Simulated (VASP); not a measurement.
Consider the following.

```
CELL_PARAMETERS angstrom
      1.87163    -3.24176     0.00000
      1.87163     3.24176     0.00000
      0.00000     0.00000     6.27337
ATOMIC_POSITIONS crystal
  Sn 0.00000 0.00000 0.00000
  S  0.33333 0.66667 0.23691
  S  0.66667 0.33333 0.76309
```

Calculation: SCAN meta-GGA, VASP's PBE PAW potentials (set 64) (plane waves; VASP). Numerical set-up: 520 eV cut-off, 7×7×4 Γ-centred mesh, Gaussian smearing of 0.050 eV, potentials Sn_d S.

Q: The ions and cell shape at fixed volume are relaxed. Which structure does the run end with?

A: 
```
CELL_PARAMETERS angstrom
      1.83749    -3.18263     0.00000
      1.83749     3.18263     0.00000
      0.00000     0.00000     6.50864
ATOMIC_POSITIONS crystal
  Sn 0.00000 0.00000 0.00000
  S  0.33333 0.66667 0.22430
  S  0.66667 0.33333 0.77570
```
Space group P-3m1 (164), at a tolerance of 0.03 Å.

Q: How much energy does the relaxation gain?

A: The energy (σ→0) changes by -16.9 meV/atom, in 10 ionic steps.

The compound is SnS2 in the 1T layered structure. This cell is one point of a volume scan, at 1.06 of the reference volume. Symmetry was kept, so distortions that lower it aren't found.
